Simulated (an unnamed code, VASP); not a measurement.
# Cross-check of Ge2H (H-terminated Ge(111)) between VASP and the unnamed code

Aim: how closely do two programs agree when they are given the same cell, functional and k mesh? The structure shown is the end of the VASP relaxation below.

Method: plane waves, with VASP 6.6.1 beside it; single point at PBE and band structure at PBE, in the unnamed code.

### 1. The structure

The cell holds 6 atoms: 4 Ge and 2 H. Cell: a = 4.093 Å, b = 4.093 Å, c = 23.298 Å, α = 90.0°, β = 90.0°, γ = 60.0°. It derives from Ge. As first built, before any earlier steps moved the atoms: 4 layers of Ge at this functional's lattice, H on top and H below. Vacuum lies along c.

Structure file:

```
Ge H
1.0
     4.09343    0.00000    0.00000
     2.04671    3.54501    0.00000
     0.00000    0.00000   23.29784
Ge H
4 2
Direct
  0.33333 0.33333 0.41297
  0.66667 0.66667 0.44673
  0.66667 0.66667 0.55327
  0.00000 0.00000 0.58703
  0.33333 0.33333 0.34553
  0.00000 0.00000 0.65447
```

### 2. VASP: relaxation, PBE

This run makes the geometry at which the two programs are then compared.

Lines of VASP's logs that name or quote its potential files are left out.

File INCAR:

```
SYSTEM = Ge2H
PREC = Normal
ENCUT = 320
EDIFF = 1E-05
NELM = 120
ISMEAR = 0
SIGMA = 0.03
LREAL = .FALSE.
ALGO = Fast
GGA = PE
NBANDS = 15
LORBIT = 11
LWAVE = .FALSE.
LCHARG = .FALSE.
KPAR = 4
IBRION = 2
NSW = 60
ISIF = 2
EDIFFG = -0.03
POTIM = 0.4
MAXMIX = 40
IDIPOL = 3
LDIPOL = .TRUE.
DIPOL = 0.5 0.5 0.5
```

File POSCAR:

```
Ge2H
1.0
    4.0934265369      0.0000000000      0.0000000000
    2.0467132684      3.5450113694      0.0000000000
    0.0000000000      0.0000000000     23.2978359645
Ge H
4 2
Direct
    0.3333333300      0.3333333300      0.4103385400
    0.6666666700      0.6666666700      0.4462031200
    0.6666666700      0.6666666700      0.5537968800
    0.0000000000      0.0000000000      0.5896614600
    0.3333333300      0.3333333300      0.3433795300
    0.0000000000      0.0000000000      0.6566204700
```

File KPOINTS:

```
Automatic mesh
0
Gamma
9 9 1
0 0 0
```

The projector-augmented-wave data sets are Ge and H (PBE family, release 64).

The run is started by

```sh
$ mpirun -np 4 vasp_std
```

Numbers of over 12 decimals in the logs are rounded to 6 here.

Output:

```text
[banner, memory and clock lines left out]
running    4 mpi-ranks, on    1 nodes
 distrk:  each k-point on    1 cores,    4 groups
 distr:  one band on    1 cores,    1 groups

 POSCAR found type information on POSCAR GeH
 POSCAR found :  2 types and       6 ions
 LDA part: xc-table for (Slater+PW92), standard interpolation
 POSCAR, INCAR and KPOINTS ok, starting setup
 FFT: planning ... GRIDC
 FFT: planning ... GRID_SOFT
 FFT: planning ... GRID
 WAVECAR not read
 entering main loop
       N       E                     dE             d eps       ncg     rms          rms(c)
DAV:   1     0.746046878234E+02    0.74605E+02   -0.41628E+03   360   0.559E+02
DAV:   2    -0.167404729558E+02   -0.91345E+02   -0.86206E+02   537   0.120E+02
DAV:   3    -0.246269107356E+02   -0.78864E+01   -0.78315E+01   486   0.440E+01
DAV:   4    -0.247718112438E+02   -0.14490E+00   -0.14468E+00   493   0.695E+00
DAV:   5    -0.247755141868E+02   -0.37029E-02   -0.37023E-02   503   0.101E+00    0.567E+00
RMM:   6    -0.243562786482E+02    0.41924E+00   -0.22387E-01   360   0.217E+00    0.328E+00
RMM:   7    -0.241730005514E+02    0.18328E+00   -0.50229E-01   363   0.354E+00    0.500E-01
RMM:   8    -0.241611451060E+02    0.11855E-01   -0.56828E-02   361   0.132E+00    0.189E-01
RMM:   9    -0.241596902320E+02    0.14549E-02   -0.11094E-02   366   0.608E-01    0.114E-01
RMM:  10    -0.241584354639E+02    0.12548E-02   -0.41967E-03   363   0.330E-01    0.452E-02
RMM:  11    -0.241585684110E+02   -0.13295E-03   -0.16270E-03   375   0.168E-01    0.327E-02
RMM:  12    -0.241589751108E+02   -0.40670E-03   -0.35835E-04   362   0.907E-02    0.155E-02
RMM:  13    -0.241595110713E+02   -0.53596E-03   -0.14658E-04   341   0.517E-02    0.115E-02
RMM:  14    -0.241597224201E+02   -0.21135E-03   -0.38699E-05   300   0.307E-02    0.386E-03
RMM:  15    -0.241598773706E+02   -0.15495E-03   -0.17148E-05   267   0.167E-02    0.224E-03
RMM:  16    -0.241598973704E+02   -0.20000E-04   -0.44776E-06   242   0.844E-03    0.106E-03
RMM:  17    -0.241599177280E+02   -0.20358E-04   -0.14196E-06   196   0.560E-03    0.679E-04
RMM:  18    -0.241599208772E+02   -0.31493E-05   -0.38592E-07   167   0.399E-03
   1 F= -.24159921E+02 E0= -.24159921E+02  d E =-.241599E+02
[...]
2 F= -.24169476E+02 E0= -.24169476E+02  d E =-.955556E-02
[...]
3 F= -.24169657E+02 E0= -.24169657E+02  d E =-.973628E-02
[...]
4 F= -.24171917E+02 E0= -.24171917E+02  d E =-.225959E-02
[...]
5 F= -.24177350E+02 E0= -.24177350E+02  d E =-.769257E-02
[...]
6 F= -.24182178E+02 E0= -.24182178E+02  d E =-.125212E-01
[...]
7 F= -.24182191E+02 E0= -.24182191E+02  d E =-.130631E-04
 trial-energy change:   -0.000013  1 .order   -0.000021   -0.001571    0.001529
 step:   1.3850(harm=  1.3850)  dis= 0.00477  next Energy=   -24.182576 (dE=-0.398E-03)
 bond charge predicted
       N       E                     dE             d eps       ncg     rms          rms(c)
DAV:   1    -0.241824828446E+02   -0.28497E-03   -0.13046E-02   388   0.615E-01    0.341E-02
RMM:   2    -0.241825294885E+02   -0.46644E-04   -0.70637E-04   360   0.145E-01    0.712E-03
RMM:   3    -0.241825402743E+02   -0.10786E-04   -0.87244E-05   336   0.554E-02    0.526E-03
RMM:   4    -0.241825421377E+02   -0.18634E-05   -0.17307E-05   245   0.235E-02
   8 F= -.24182542E+02 E0= -.24182542E+02  d E =-.363761E-03
 curvature:  -0.83 expect dE=-0.787E-05 dE for cont linesearch -0.493E-06
 trial: gam= 0.01642 g(F)=  0.953E-05 g(S)=  0.000E+00 ort = 0.202E-04 (trialstep = 0.246E+01)
 search vector abs. value=  0.104E-04
 reached required accuracy - stopping structural energy minimisation
```

From OUTCAR (step 2):

```text
ion  position               nearest neighbor table
   1  0.333  0.333  0.410-   5 1.56   2 2.51   2 2.51   2 2.51
   2  0.667  0.667  0.446-   1 2.51   1 2.51   1 2.51   3 2.51
   3  0.667  0.667  0.554-   4 2.51   4 2.51   4 2.51   2 2.51
   4  0.000  0.000  0.590-   6 1.56   3 2.51   3 2.51   3 2.51
   5  0.333  0.333  0.343-   1 1.56
   6  0.000  0.000  0.657-   4 1.56

  LATTYP: Found a hexagonal cell.
 ALAT       =     4.0934265368
 C/A-ratio  =     5.6915241437

 Subroutine GETGRP returns: Found 12 space group operations
 (whereof  6 operations were pure point group operations)

The static configuration has the point symmetry C_3v.
 The point group associated with its full space group is D_3d.

 Found     12 irreducible k-points:

   k-points           NKPTS =     12   k-points in BZ     NKDIM =     12   number of bands    NBANDS=     15

   dimension x,y,z NGX =    18 NGY =   18 NGZ =  108
   dimension x,y,z NGXF=    36 NGYF=   36 NGZF=  216

   ENCUT  =  320.0 eV  23.52 Ry    4.85 a.u.   5.97  5.97 33.98*2*pi/ulx,y,z

   NELECT =      18.0000    total number of electrons

 k-points in reciprocal lattice and weights: Automatic mesh
   0.00000000  0.00000000  0.00000000       0.012
   0.11111111  0.00000000  0.00000000       0.074
   0.22222222 -0.00000000  0.00000000       0.074
   0.33333333 -0.00000000  0.00000000       0.074
   0.44444444 -0.00000000  0.00000000       0.074
   0.22222222  0.11111111  0.00000000       0.074
   0.33333333  0.11111111  0.00000000       0.148
   0.44444444  0.11111111  0.00000000       0.148
  -0.44444444  0.11111111  0.00000000       0.074
   0.44444444  0.22222222  0.00000000       0.074
  -0.44444444  0.22222222  0.00000000       0.148
  -0.33333333  0.33333333  0.00000000       0.025

 dipolmoment           0.000000      0.000000      0.000000 electrons x Angstroem

 average (electrostatic) potential at core
       1 -38.7033       2 -38.7405       3 -38.7405       4 -38.7033       5 -39.0162
       6 -39.0162

 E-fermi :  -2.2440

 k-point     1 :       0.0000    0.0000    0.0000
  band No.  band energies     occupation
    ...
      5      -4.0006      2.00000
      6      -3.1221      2.00000
      7      -3.1221      2.00000
      8      -2.4214      2.00000
      9      -2.4214      2.00000
     10      -1.8979      0.00000
     11      -1.7153      0.00000
     12       0.8117      0.00000
     13       1.0037      0.00000
     14       1.0037      0.00000
    ...

 k-point     2 :       0.1111    0.0000    0.0000
  band No.  band energies     occupation
    ...
      5      -4.4959      2.00000
      6      -3.8239      2.00000
      7      -3.7326      2.00000
      8      -3.3943      2.00000
      9      -2.6388      2.00000
     10      -0.8766      0.00000
     11      -0.5868      0.00000
     12       0.6602      0.00000
     13       1.0081      0.00000
     14       1.3332      0.00000
    ...

 k-point     3 :       0.2222   -0.0000    0.0000
  band No.  band energies     occupation
    ...
      5      -5.7035      2.00000
      6      -4.9958      2.00000
      7      -3.9953      2.00000
      8      -3.9121      2.00000
      9      -3.1052      2.00000
     10      -0.6075      0.00000
     11      -0.4894      0.00000
     12       0.8514      0.00000
     13       1.5873      0.00000
     14       1.9280      0.00000
    ...

  Total       -0.5486183     -0.5486183     -0.2930301      0.0000000      0.0000000      0.0000000
  in kB       -2.5999241     -2.5999241     -1.3886813      0.0000000      0.0000000      0.0000000
  external PRESSURE =      -2.1961765 kB  Pullay stress =       0.0000000 kB

  energy-cutoff  :      320.00
  volume of cell :      338.08
      direct lattice vectors                 reciprocal lattice vectors
     4.093426537  0.000000000  0.000000000     0.244294112 -0.141043271  0.000000000
     2.046713268  3.545011369  0.000000000     0.000000000  0.282086542  0.000000000
     0.000000000  0.000000000 23.297835964     0.000000000  0.000000000  0.042922441

 POSITION                                       TOTAL-FORCE (eV/Angst)
 -----------------------------------------------------------------------------------
      2.04671      1.18167      9.62123         0.000000     -0.000000      0.011056
      4.09343      2.36334     10.40786        -0.000000     -0.000000     -0.000674
      4.09343      2.36334     12.88998         0.000000      0.000000      0.000674
      4.09343      0.00000     13.67661        -0.000000      0.000000     -0.011056
      2.04671      1.18167      8.04998        -0.000000     -0.000000      0.000849
      0.00000      0.00000     15.24785        -0.000000     -0.000000     -0.000849
 -----------------------------------------------------------------------------------
    total drift:                               -0.000001     -0.000000      0.000001

  FREE ENERGIE OF THE ION-ELECTRON SYSTEM (eV)
  ---------------------------------------------------
  free  energy   TOTEN  =       -24.1825421377 eV

  energy  without entropy=      -24.1825421377  energy(sigma->0) =      -24.18254214

 reached required accuracy - stopping structural energy minimisation

 vacuum level on the upper side and lower side of the slab         2.162         2.162

 total charge
# of ion       s       p       d       tot
------------------------------------------
    1        1.110   1.275   0.066   2.450
    2        1.120   1.232   0.053   2.405
    3        1.120   1.232   0.053   2.405
    4        1.110   1.275   0.066   2.450
    5        0.530   0.010   0.000   0.540
    6        0.530   0.010   0.000   0.540
--------------------------------------------------
tot          5.520   5.033   0.239  10.791

[... 3 further parts left out ...]
```

CONTCAR:

```
Ge2H
   1.00000000000000
     4.0934265369000000    0.0000000000000000    0.0000000000000000
     2.0467132684000000    3.5450113694000001    0.0000000000000000
     0.0000000000000000    0.0000000000000000   23.2978359644999991
  Ge              H
     4     2
Direct
     0.3333333300000021    0.3333333300000021    0.4129665352785999
     0.6666666699999979    0.6666666699999979    0.4467306073977323
     0.6666666699999979    0.6666666699999979    0.5532693926022678
     1.0000000000000000    0.0000000000000000    0.5870334647214003
     0.3333333300000021    0.3333333300000021    0.3455250066558934
     0.0000000000000000    0.0000000000000000    0.6544749933441065
```

The data set Ge keeps the semicore shell frozen, which is cheaper and a little less accurate.

### 3. The unnamed code: single point, PBE

The unnamed code runs on its default PAW (the set named soft_2) files.

The same cell, functional, mesh and smearing now go to the unnamed code, which takes its cutoff from its data sets.

File input.yaml:

```yaml
crystal:
  lattice:
    - [4.09342654, 0.0, 0.0]
    - [2.04671327, 3.54501137, 0.0]
    - [0.0, 0.0, 23.29783596]
  atoms:
    - { symbol: Ge, position: [0.33333333, 0.33333333, 0.41296654] }
    - { symbol: Ge, position: [0.66666667, 0.66666667, 0.44673061] }
    - { symbol: Ge, position: [0.66666667, 0.66666667, 0.55326939] }
    - { symbol: Ge, position: [0.0, 0.0, 0.58703346] }
    - { symbol: H, position: [0.33333333, 0.33333333, 0.34552501] }
    - { symbol: H, position: [0.0, 0.0, 0.65447499] }
hamiltonian:
  xc: pbe
  pseudopotentials: { kind: paw }
kpoints:
  mp_grid: { grid: [9, 9, 1] }
scf:
  occupations: { method: gaussian, width: 0.03 }
  n_extra_bands: 5
efield:
  axis: 3
  dipole_correction: true
  ramp_width: 0.04
output:
  forces: true
  eigenvalues: true
```

The run is started by

```sh
$ dft run input.yaml --threads 4 --pin off --max-ram 9216MiB --backend cpu --events-out ev --progress --plain --runs-dir out
```

Output:

```text
scf.n_extra_bands = 5 over 29 filled bands (N_el = 58.0): the run solves 34 bands
Engine: dft, aarch64-unknown-linux-gnu
Pseudopotentials: kind: paw
Pseudopotential: Ge, paw, valence charge 14, recommended cutoff 420 eV (normal), Ge.paw
Pseudopotential: H, paw, valence charge 1, recommended cutoff 420 eV (normal), H.paw
Functional definition: PBE
  parameter kappa = 0.804
  parameter beta = 0.066725
  exchange = pbe_x(kappa = kappa, mu = beta*pi^2/3)
  correlation = pbe_c(beta = beta)
Crystal: 6 atoms, lattice volume = 338.081 Å³
Basis set: ecut = 420 eV, 6545 PW (Γ), exchange–correlation on 60×60×320 points (8 copies of the dense FFT grid, shifted against one another)
Bands: 34, of which v1, the nominal top of the filled ones, is band 29 counted from 1 (28 counted from 0)
Symmetry: 6 space group operations
k-points: 12 of 81 (time reversal used)
Non-local potential: Ge, projectors of the file, l = 0: 2, l = 1: 2, l = 2: 3, l = 3: 1
Non-local potential: H, projectors of the file, l = 0: 2, l = 1: 1
PAW form: soft (Blöchl's): semilocal exchange-correlation on the pseudo side does not see the compensation charge
PAW one-centre angular grid: Ge, 590 points (default); XC on 64 Gauss nodes
PAW one-centre angular grid: H, 110 points (default); XC on 64 Gauss nodes
Initial density: superposition of atomic densities (neutral atoms: chi_scale 0, normalization atom), corrected by the library's trained network
Initial wavefunctions: pseudopotential atomic-orbital guess
Functional: x = pbe(κ = 0.804, μ = 0.219515), c = pbe(β = 0.066725)
SCF iter   1: F=—  HF=-17211.191662 eV  |F-HF|=—  |Δ(HF+E_count)|=         —  Δρ=1.14e-3  dr2=8.55e-3  ethr=1.77e-3  p=0.000 e·Å  D=5.08e-15 V/Å  ΔV_dip=-0.00 eV  dr2_dipole=1.32e-8  V_vac-E_F(+/−)=4.62/4.62 eV  ⟨swp⟩=6.9  Hψ=1736  notcnv=0
efield: sawtooth ramp at fractional position 0.9800 (placed from the atoms, in the widest stretch of the axis that holds none; the zero of the levels goes with the place), width 0.0400; the density the first Hamiltonian is built on has a dipole p = 0.000 e·Å; the dipole correction subtracts the counter field D = 5.08e-15 V/Å, which shifts the + side's vacuum level by -0.00 eV against the − side's; the planar-averaged density in the ramp window peaks in size at 1.3e-5 e/Å³
preconditioner: auto → Resta (q_TF=auto, 2.034 Å⁻¹)  ε∞=1.5  [insulator: Δε(μ)=0.532 eV  Ē_g=21.496 eV  σ=0.030 eV  W_gap=1.00  n_scr=56 (ndim 8)  ℏωp=15.4 eV  f_vac=0.655  D(μ)=0.00/eV (n_scr^D=0)  ε∞_Penn≈1.5  vacuum switching on, ρ_ref=3.4e-2 e/Å³]
SCF iter   2: F=—  HF=-17211.190441 eV  |F-HF|=—  |Δ(HF+E_count)|=   1.22e-3  Δρ=5.38e-4  dr2=1.58e-3  ethr=1.47e-5  p=-0.000 e·Å  D=-4.30e-5 V/Å  ΔV_dip=0.00 eV  dr2_dipole=9.61e-8  V_vac-E_F(+/−)=4.51/4.50 eV  ⟨swp⟩=2.0  Hψ=898  notcnv=0  defer=12
SCF iter   3: F=—  HF=-17211.191069 eV  |F-HF|=—  |Δ(HF+E_count)|=   6.28e-4  Δρ=2.35e-4  dr2=3.61e-4  ethr=2.73e-6  p=0.000 e·Å  D=1.46e-4 V/Å  ΔV_dip=-0.00 eV  dr2_dipole=1.25e-6  V_vac-E_F(+/−)=4.47/4.47 eV  ⟨swp⟩=2.0  Hψ=781  notcnv=0  defer=12
SCF iter   4: F=—  HF=-17211.191021 eV  |F-HF|=—  |Δ(HF+E_count)|=   4.84e-5  Δρ=8.60e-5  dr2=4.72e-5  ethr=6.22e-7  p=-0.000 e·Å  D=-2.03e-4 V/Å  ΔV_dip=0.00 eV  dr2_dipole=2.49e-6  V_vac-E_F(+/−)=4.44/4.43 eV  ⟨swp⟩=2.0  Hψ=744  notcnv=0  defer=12
SCF iter   5: F=—  HF=-17211.191045 eV  |F-HF|=—  |Δ(HF+E_count)|=   2.45e-5  Δρ=4.40e-5  dr2=4.55e-5  ethr=8.14e-8  p=0.001 e·Å  D=4.38e-4 V/Å  ΔV_dip=-0.01 eV  dr2_dipole=1.14e-5  V_vac-E_F(+/−)=4.43/4.44 eV  ⟨swp⟩=2.0  Hψ=745  notcnv=0  defer=12
SCF iter   6: F=—  HF=-17211.191045 eV  |F-HF|=—  |Δ(HF+E_count)|=   4.58e-7  Δρ=2.75e-5  dr2=1.73e-5  ethr=7.84e-8  p=-0.000 e·Å  D=-2.57e-4 V/Å  ΔV_dip=0.01 eV  dr2_dipole=3.91e-6  V_vac-E_F(+/−)=4.44/4.43 eV  ⟨swp⟩=2.0  Hψ=458  notcnv=0  defer=12
SCF iter   7: F=—  HF=-17211.191043 eV  |F-HF|=—  |Δ(HF+E_count)|=   2.22e-6  Δρ=1.27e-5  dr2=1.38e-6  ethr=2.99e-8  p=-0.000 e·Å  D=-6.34e-5 V/Å  ΔV_dip=0.00 eV  dr2_dipole=2.39e-7  V_vac-E_F(+/−)=4.43/4.43 eV  ⟨swp⟩=2.0  Hψ=445  notcnv=0  defer=12
SCF iter   8: F=-17211.191043 eV  HF=-17211.191043 eV  |F-HF|=3.15e-9  |Δ(HF+E_count)|=   4.15e-7  Δρ=3.25e-6  dr2=6.49e-8  ethr=1.72e-10  p=-0.000 e·Å  D=-1.13e-5 V/Å  ΔV_dip=0.00 eV  dr2_dipole=7.37e-9  V_vac-E_F(+/−)=4.43/4.43 eV  ⟨swp⟩=8.8  Hψ=1901  notcnv=0
SCF 1 converged in 8 iterations: F = -17211.191043 eV  dr2 = 6.49e-8
  greatest PAW one-centre occupation: 0.998 electrons in one spin orbital (limit 2), on the Ge atom at site 3 (counted from 0), in its partial waves of l = 2
SCF converged after 8 iterations
Free energy (F): -17211.191043 eV
Harris-Foulkes:  -17211.191043 eV  (|F-HF|=3.15e-9)
Internal energy: -17211.191043 eV  (E = F + TS)
E sigma→0 (E₀):  -17211.191043 eV
Fermi energy:    -0.872363 eV
Dipole field:    D = 0.000078 V/Å  (p = 0.000145 e·Å, saw-weighted, corrected)
Work function:   Φ+ = 4.4300 eV   Φ− = 4.4319 eV
Levels:          The Fermi level and band energies are counted from a zero that moves with the ramp; work functions are not
--- Per-component energies (eV) ---
  E_band       = -1124.722336
  E_kinetic    = 468.814316
  E_local      = -53396.413606  (includes V_loc(G=0)·N_el)
  E_nonlocal   = 1677.897396
  E_hartree    = 25829.459382
  E_xc         = -317.766062
  E_vxc        = -278.289609  (∫ρ·V_xc dr)
  E_paw        = -8081.944550  (= ΣΔE_a)
  E_vpaw       = -1255.635836  (= ΣTr[D̂ρ^β])
  E_aug_tail   = -0.000936  (compensation charges beyond the density's cutoff)
  E_efield     = 0.000000  (sawtooth field / dipole correction)
  E_vefield    = 0.000000  (∫n·V_field dr)
  E_ewald      = 16608.763017
  E_smearing   = -0.000000  (= −TS)
  E_closure    = -0.000000  (closes the sum)
  Σ components = -17211.191043   (vs F -17211.191043, Δ=0.00e0)
--- Forces (eV/Å), atoms counted from 1 ---
  atom   1  Ge    -0.00000000     0.00000000    -0.11425135
  atom   2  Ge    -0.00000000    -0.00000000     0.00953935
  atom   3  Ge    -0.00000000     0.00000000    -0.00950587
  atom   4  Ge    -0.00000000    -0.00000000     0.11418674
  atom   5  H      0.00000000    -0.00000000     0.18319752
  atom   6  H     -0.00000000     0.00000000    -0.18322486
  max |Σ_I F_I| component: 5.85e-5 eV/Å
--- Band table (eV; the first three rows and the last of 12) ---
  k-point 0: bands = [... 25 lower, -1.8291, -1.8291, -1.1321, -1.1321, -0.6138, -0.4433, 2.1174, 2.3100, ... 1 higher]
  k-point 1: bands = [... 25 lower, -2.5281, -2.4417, -2.0994, -1.3480, 0.4074, 0.6943, 1.9630, 2.3123, ... 1 higher]
  k-point 2: bands = [... 25 lower, -3.7003, -2.6971, -2.6146, -1.8117, 0.6864, 0.8066, 2.1486, 2.8918, ... 1 higher]
  k-point 11: bands = [... 25 lower, -4.9428, -4.1024, -4.1023, -3.1747, 1.8928, 2.1089, 2.1089, 4.4078, ... 1 higher]
```

Run time: 3.9 s. Hardware: 4 threads of Arm Neoverse V1, shared host; peak memory 0.67 GiB; 14 s of CPU time.

### 4. Differences

Known differences besides the PAW data sets themselves: the data sets hold 58 valence electrons in the unnamed code (default PAW (the set named soft_2) files) and 18 in VASP; the cutoff is 420 eV in the unnamed code and 320 eV in VASP (PREC = Normal); VASP leaves aspherical gradient terms in its spheres out (LASPH is not set), the unnamed code keeps them. Total energies have different zeros and are not compared.

Compared:

```tsv
quantity	unnamed code	VASP	difference
gap on the k mesh (eV)	0.518	0.523	-0.005
```

At this near-relaxed geometry the largest component of a force difference is 182 meV/Å.

### 5. Further runs

The difference is large enough to ask for its cause, so further runs change the set-up of one program at a time, as the table lists.

```tsv
run	r.m.s. force difference (meV/Å)
as above	74
The unnamed code's larger PAW set (cutoff 1000 eV)	78
norm-conserving potentials (cutoff 1061 eV)	74
```

Wall times of the further runs, in the table's order: the unnamed code 17 s and the unnamed code 14 s, on 4 threads of Arm Neoverse V1, shared host.

[end of part 1 of 2]

[Lines on the potential files, build, host, timing and source positions are cut from VASP's logs without a mark.]

[Logs are printed without paths, hosts, clocks, repeated set-up lines and the standing remarks that a program may print on its own settings, such as how far it seeks lower states.]

[Hosts, paths, dates, database ids (printed as entryN), source tags and the programs' standing remarks are cut or masked in the printed files.]
